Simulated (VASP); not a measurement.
Level of theory: r2SCAN meta-GGA, VASP's PBE PAW potentials (set 64) (plane waves; VASP 6.6.1). For the first row: Run with 520 eV cut-off, 13×13×13 Γ-centred mesh, first-order Methfessel-Paxton smearing of 0.10 eV, potentials In_d N.

```csv
system,energy (eV/atom)
InN (zinc blende),-15.9579
In atom,-20.1793
N atom,-4.4319
```

Atoms are spin-polarised in a large box without symmetry, with the spin fixed by Hund's rule, and may not be in the lowest state of each functional; no zero-point energy is added.

**Question.** What is the cohesive energy per atom of InN?

**Answer.** The references average (1×(-20.1793) + 1×(-4.4319))/2 = -12.3056 eV, so the cohesive energy is -12.3056 − (-15.9579) = 3.652 eV/atom.
